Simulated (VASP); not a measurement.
All values below come from LDA (Ceperley-Alder, Perdew-Zunger), VASP's LDA PAW potentials (set 64) (plane waves; VASP).

A VASP calculation is set up with these files.

### KPOINTS
```
Automatic mesh
0
G
  3 3 3
```

INCAR:
```
ALGO = Normal
EDIFF = 1E-6
EDIFFG = -0.03
ENCUT = 300
IBRION = 2
ISIF = 2
ISMEAR = 0
LASPH = T
LCHARG = F
LMAXMIX = 6
LREAL = F
LWAVE = F
NELM = 100
NSW = 50
PREC = Accurate
SIGMA = 0.02
SYSTEM = PtAs2
```

**POSCAR**
```
PtAs2
1
    5.8804500000     0.0000000000     0.0000000000
    0.0000000000     5.8804500000     0.0000000000
    0.0000000000     0.0000000000     5.8804500000
As Pt
8 4
Direct
  0.6097370000   0.8845320000   0.1285360000
  0.1104100000   0.6219660000   0.8732900000
  0.6214880000   0.6196990000   0.6187240000
  0.3829420000   0.3643040000   0.3671490000
  0.8714190000   0.1125320000   0.6226130000
  0.8786730000   0.3868550000   0.1122320000
  0.1280130000   0.8907750000   0.3717670000
  0.3869200000   0.1109000000   0.8951320000
 -0.0072530000   0.5052970000   0.5224210000
  0.5037280000   0.0032300000   0.5002100000
  0.0020730000  -0.0081410000   0.0007450000
  0.5118510000   0.5080510000  -0.0128180000
```

POTCAR, in this order: As Pt (LDA.64 set). Program: vasp_std.

Output

File OUTCAR:
```
 ion  position               nearest neighbor table
   1  0.610  0.885  0.129-   8 2.32  10 2.38  12 2.43  11 2.51
   2  0.110  0.622  0.873-   9 2.28  11 2.39   6 2.40  12 2.54
   3  0.621  0.620  0.619-   9 2.35  12 2.35  10 2.46   4 2.53
   4  0.383  0.364  0.367-  10 2.37  12 2.51   3 2.53   9 2.60
   5  0.871  0.113  0.623-  10 2.37  11 2.46   7 2.48   9 2.49
   6  0.879  0.387  0.112-  12 2.39   2 2.40  11 2.52   9 2.60
   7  0.128  0.891  0.372-  11 2.38  10 2.43   5 2.48   9 2.56
   8  0.387  0.111  0.895-   1 2.32  11 2.45  10 2.50  12 2.51
   9  0.993  0.505  0.522-   2 2.28   3 2.35   5 2.49   7 2.56   6 2.60   4 2.60
  10  0.504  0.003  0.500-   5 2.37   4 2.37   1 2.38   7 2.43   3 2.46   8 2.50
  11  0.002  0.992  0.001-   7 2.38   2 2.39   8 2.45   5 2.46   1 2.51   6 2.52
  12  0.512  0.508  0.987-   3 2.35   6 2.39   1 2.43   4 2.51   8 2.51   2 2.54
  LATTYP: Found a simple cubic cell.
 ALAT       =     5.8804500000
 Subroutine PRICEL returns:
 Original cell was already a primitive cell.
 Subroutine GETGRP returns: Found  1 space group operations
The static configuration has the point symmetry C_1 .
The dynamic configuration has the point symmetry C_1 .
 Subroutine INISYM returns: Found  1 space group operations
 Subroutine IBZKPT returns following result:
 Found     14 irreducible k-points:

 Following reciprocal coordinates:
            Coordinates               Weight
  0.000000  0.000000  0.000000      1.000000
  0.333333  0.000000  0.000000      2.000000
  0.000000  0.333333  0.000000      2.000000
  0.000000  0.000000  0.333333      2.000000
  0.333333  0.333333  0.000000      2.000000
  0.000000  0.333333  0.333333      2.000000
  0.333333  0.000000  0.333333      2.000000
 -0.333333  0.333333  0.000000      2.000000
 -0.333333  0.000000  0.333333      2.000000
  0.000000 -0.333333  0.333333      2.000000
  0.333333  0.333333  0.333333      2.000000
 -0.333333  0.333333  0.333333      2.000000
 -0.333333 -0.333333  0.333333      2.000000
  0.333333 -0.333333  0.333333      2.000000
...
```

### OSZICAR
```
...
DAV:   9    -0.786574205285E+02    0.15734E-01   -0.48679E-02  1576   0.127E+00    0.365E-01
DAV:  10    -0.786574344332E+02   -0.13905E-04   -0.42857E-03  1592   0.295E-01    0.151E-01
DAV:  11    -0.786574127558E+02    0.21677E-04   -0.37540E-04  1568   0.127E-01    0.465E-02
DAV:  12    -0.786574117519E+02    0.10039E-05   -0.70468E-05  1584   0.438E-02    0.178E-02
DAV:  13    -0.786574101176E+02    0.16343E-05   -0.10848E-05  1560   0.154E-02    0.538E-03
DAV:  14    -0.786574100968E+02    0.20779E-07   -0.14244E-06  1120   0.637E-03
   1 F= -.78657410E+02 E0= -.78657410E+02  d E =-.786574E+02
       N       E                     dE             d eps       ncg     rms          rms(c)
DAV:   1    -0.788817498053E+02   -0.22434E+00   -0.36322E+02  1344   0.686E+01    0.432E+00
DAV:   2    -0.796020205730E+02   -0.72027E+00   -0.78969E+00  1568   0.119E+01    0.225E+00
DAV:   3    -0.795747640951E+02    0.27256E-01   -0.19474E-01  1576   0.215E+00    0.152E+00
DAV:   4    -0.795542568012E+02    0.20507E-01   -0.43303E-02  1568   0.874E-01    0.580E-01
DAV:   5    -0.795526387368E+02    0.16181E-02   -0.79709E-03  1576   0.442E-01    0.138E-01
DAV:   6    -0.795525188711E+02    0.11987E-03   -0.69285E-04  1568   0.159E-01    0.708E-02
DAV:   7    -0.795525060277E+02    0.12843E-04   -0.11405E-04  1576   0.531E-02    0.145E-02
DAV:   8    -0.795525057533E+02    0.27440E-06   -0.10485E-05  1592   0.146E-02    0.754E-03
DAV:   9    -0.795525055929E+02    0.16037E-06   -0.98485E-07  1008   0.507E-03
   2 F= -.79552506E+02 E0= -.79552506E+02  d E =-.895095E+00
       N       E                     dE             d eps       ncg     rms          rms(c)
DAV:   1    -0.795885370992E+02   -0.36031E-01   -0.15168E+01  1344   0.138E+01    0.709E-01
DAV:   2    -0.796171607790E+02   -0.28624E-01   -0.30838E-01  1568   0.234E+00    0.398E-01
DAV:   3    -0.796159818830E+02    0.11789E-02   -0.73933E-03  1584   0.360E-01    0.270E-01
DAV:   4    -0.796150212574E+02    0.96063E-03   -0.37292E-03  1568   0.235E-01    0.495E-02
DAV:   5    -0.796150010166E+02    0.20241E-04   -0.16098E-04  1560   0.713E-02    0.262E-02
DAV:   6    -0.796149924113E+02    0.86052E-05   -0.30163E-05  1584   0.280E-02    0.119E-02
DAV:   7    -0.796149918794E+02    0.53193E-06   -0.38903E-06  1376   0.970E-03
   3 F= -.79614992E+02 E0= -.79614992E+02  d E =-.957582E+00
       N       E                     dE             d eps       ncg     rms          rms(c)
DAV:   1    -0.796557992337E+02   -0.40807E-01   -0.12118E+01  1344   0.126E+01    0.789E-01
DAV:   2    -0.796819634478E+02   -0.26164E-01   -0.29351E-01  1568   0.225E+00    0.452E-01
DAV:   3    -0.796806100433E+02    0.13534E-02   -0.73833E-03  1584   0.401E-01    0.277E-01
DAV:   4    -0.796797797490E+02    0.83029E-03   -0.27381E-03  1568   0.234E-01    0.697E-02
DAV:   5    -0.796797639969E+02    0.15752E-04   -0.20801E-04  1560   0.916E-02    0.296E-02
DAV:   6    -0.796797527995E+02    0.11197E-04   -0.36217E-05  1616   0.279E-02    0.139E-02
DAV:   7    -0.796797520481E+02    0.75142E-06   -0.60679E-06  1568   0.906E-03
   4 F= -.79679752E+02 E0= -.79679752E+02  d E =-.647602E-01
       N       E                     dE             d eps       ncg     rms          rms(c)
DAV:   1    -0.796797520031E+02    0.79639E-06   -0.11142E-04  1448   0.384E-02    0.250E-03
DAV:   2    -0.796797521975E+02   -0.19435E-06   -0.24604E-06  1128   0.680E-03
   5 F= -.79679752E+02 E0= -.79679752E+02  d E =-.647603E-01
       N       E                     dE             d eps       ncg     rms          rms(c)
DAV:   1    -0.796853805065E+02   -0.56285E-02   -0.10059E+00  1352   0.362E+00    0.168E-01
DAV:   2    -0.796873489945E+02   -0.19685E-02   -0.21424E-02  1576   0.609E-01    0.103E-01
DAV:   3    -0.796872412041E+02    0.10779E-03   -0.45719E-04  1544   0.908E-02    0.690E-02
DAV:   4    -0.796871599120E+02    0.81292E-04   -0.30479E-04  1568   0.643E-02    0.126E-02
DAV:   5    -0.796871580408E+02    0.18712E-05   -0.14424E-05  1568   0.194E-02    0.746E-03
DAV:   6    -0.796871577162E+02    0.32465E-06   -0.16130E-06  1008   0.723E-03
   6 F= -.79687158E+02 E0= -.79687158E+02  d E =-.740552E-02
       N       E                     dE             d eps       ncg     rms          rms(c)
DAV:   1    -0.796876971535E+02   -0.53911E-03   -0.32225E-01  1344   0.205E+00    0.961E-02
DAV:   2    -0.796883325010E+02   -0.63535E-03   -0.69010E-03  1576   0.345E-01    0.581E-02
DAV:   3    -0.796882984166E+02    0.34084E-04   -0.14681E-04  1552   0.513E-02    0.390E-02
DAV:   4    -0.796882726042E+02    0.25812E-04   -0.96771E-05  1568   0.362E-02    0.709E-03
DAV:   5    -0.796882720082E+02    0.59597E-06   -0.45948E-06  1528   0.108E-02
   7 F= -.79688272E+02 E0= -.79688272E+02  d E =-.851981E-02
       N       E                     dE             d eps       ncg     rms          rms(c)
DAV:   1    -0.796900202386E+02   -0.17476E-02   -0.33878E-01  1344   0.213E+00    0.116E-01
DAV:   2    -0.796909032511E+02   -0.88301E-03   -0.98519E-03  1592   0.382E-01    0.616E-02
DAV:   3    -0.796908705855E+02    0.32666E-04   -0.17125E-04  1600   0.548E-02    0.390E-02
DAV:   4    -0.796908491946E+02    0.21391E-04   -0.79517E-05  1568   0.338E-02    0.758E-03
DAV:   5    -0.796908486044E+02    0.59017E-06   -0.46140E-06  1512   0.113E-02
   8 F= -.79690849E+02 E0= -.79690849E+02  d E =-.257660E-02
       N       E                     dE             d eps       ncg     rms          rms(c)
DAV:   1    -0.796909187767E+02   -0.69582E-04   -0.31708E-02  1424   0.652E-01    0.362E-02
DAV:   2    -0.796910022678E+02   -0.83491E-04   -0.93009E-04  1592   0.117E-01    0.191E-02
DAV:   3    -0.796909993615E+02    0.29063E-05   -0.16116E-05  1600   0.167E-02    0.120E-02
DAV:   4    -0.796909974481E+02    0.19134E-05   -0.71329E-06  1456   0.101E-02    0.231E-03
DAV:   5    -0.796909973937E+02    0.54434E-07   -0.42600E-07   952   0.344E-03
   9 F= -.79690997E+02 E0= -.79690997E+02  d E =-.272539E-02
       N       E                     dE             d eps       ncg     rms          rms(c)
DAV:   1    -0.796915937656E+02   -0.59632E-03   -0.18101E-01  1352   0.153E+00    0.657E-02
DAV:   2    -0.796919335329E+02   -0.33977E-03   -0.36527E-03  1568   0.256E-01    0.428E-02
DAV:   3    -0.796919153588E+02    0.18174E-04   -0.78084E-05  1576   0.374E-02    0.293E-02
DAV:   4    -0.796918999725E+02    0.15386E-04   -0.62752E-05  1568   0.291E-02    0.559E-03
DAV:   5    -0.796918995297E+02    0.44278E-06   -0.29250E-06  1216   0.852E-03
  10 F= -.79691900E+02 E0= -.79691900E+02  d E =-.902136E-03
       N       E                     dE             d eps       ncg     rms          rms(c)
DAV:   1    -0.796919342612E+02   -0.34289E-04   -0.61701E-02  1392   0.892E-01    0.388E-02
DAV:   2    -0.796920512330E+02   -0.11697E-03   -0.12541E-03  1568   0.150E-01    0.251E-02
DAV:   3    -0.796920451827E+02    0.60503E-05   -0.26734E-05  1568   0.218E-02    0.172E-02
DAV:   4    -0.796920400497E+02    0.51330E-05   -0.20816E-05  1568   0.167E-02    0.330E-03
DAV:   5    -0.796920399043E+02    0.14537E-06   -0.93734E-07   984   0.487E-03
  11 F= -.79692040E+02 E0= -.79692040E+02  d E =-.104251E-02
       N       E                     dE             d eps       ncg     rms          rms(c)
DAV:   1    -0.796921559916E+02   -0.11594E-03   -0.49044E-02  1392   0.811E-01    0.436E-02
DAV:   2    -0.796922861858E+02   -0.13019E-03   -0.14203E-03  1568   0.146E-01    0.241E-02
DAV:   3    -0.796922814908E+02    0.46949E-05   -0.25360E-05  1576   0.211E-02    0.153E-02
DAV:   4    -0.796922779090E+02    0.35819E-05   -0.12894E-05  1496   0.136E-02    0.296E-03
DAV:   5    -0.796922778214E+02    0.87593E-07   -0.71342E-07  1000   0.437E-03
  12 F= -.79692278E+02 E0= -.79692278E+02  d E =-.237917E-03
```

File OUTCAR:
```
------------------------ aborting loop because EDIFF is reached ----------------------------------------
  FORCE on cell =-STRESS in cart. coord.  units (eV):
  Direction    XX          YY          ZZ          XY          YZ          ZX
  --------------------------------------------------------------------------------------
  Total        7.9386986      7.9348509      7.9552058     -0.0021211      0.0017585      0.0089780
  in kB       62.5501290     62.5198123     62.6801921     -0.0167128      0.0138557      0.0707393
  external PRESSURE =      62.5833778 kB  Pullay stress =       0.0000000 kB
  volume of cell :      203.34
      direct lattice vectors                 reciprocal lattice vectors
     5.880450000  0.000000000  0.000000000     0.170055013  0.000000000  0.000000000
     0.000000000  5.880450000  0.000000000     0.000000000  0.170055013  0.000000000
     0.000000000  0.000000000  5.880450000     0.000000000  0.000000000  0.170055013
  FREE ENERGIE OF THE ION-ELECTRON SYSTEM (eV)
  ---------------------------------------------------
  free  energy   TOTEN  =       -79.6922778214 eV

  energy  without entropy=      -79.6922778214  energy(sigma->0) =      -79.69227782

 reached required accuracy - stopping structural energy minimisation
```
(Selected blocks of OUTCAR.)

CONTCAR:
```
PtAs2
   1.00000000000000
     5.8804499999999997    0.0000000000000000    0.0000000000000000
     0.0000000000000000    5.8804499999999997    0.0000000000000000
     0.0000000000000000    0.0000000000000000    5.8804499999999997
  As              Pt
     8     4
Direct
     0.6170363520027748    0.8829732276182877    0.1168801976054864
     0.1170844644151647    0.6170075240964458    0.8830592493129000
     0.6167635506626803    0.6167564489739322    0.6169502151780363
     0.3829579658044861    0.3830115747499981    0.3830994556535370
     0.8828948189876250    0.1170154746083123    0.6169247932432044
     0.8833243012362837    0.3832000617327844    0.1169484912951422
     0.1167076758519205    0.8833001970781056    0.3830461486900812
     0.3833092998047824    0.1167786493589333    0.8831466000693219
     0.9998942941176276    0.5001024307741726    0.5000386483031884
     0.4998438514184095    0.9999470013523304    0.4998938921824624
     0.0000629382392924    0.0000903758413167    0.9999363790783216
     0.5001214874589718    0.4998170338153734    0.0000769293883086
```

At this cut-off the stress carries a Pulay error, which pulls relaxed volumes low.

The structure is a typed PtAs2 crystal. This run relaxes the ions in a fixed cell. The run is one of a series of settings (EDIFFG = -0.03, IBRION = 2, NSW = 50 against the base run), some of them coarse on purpose.
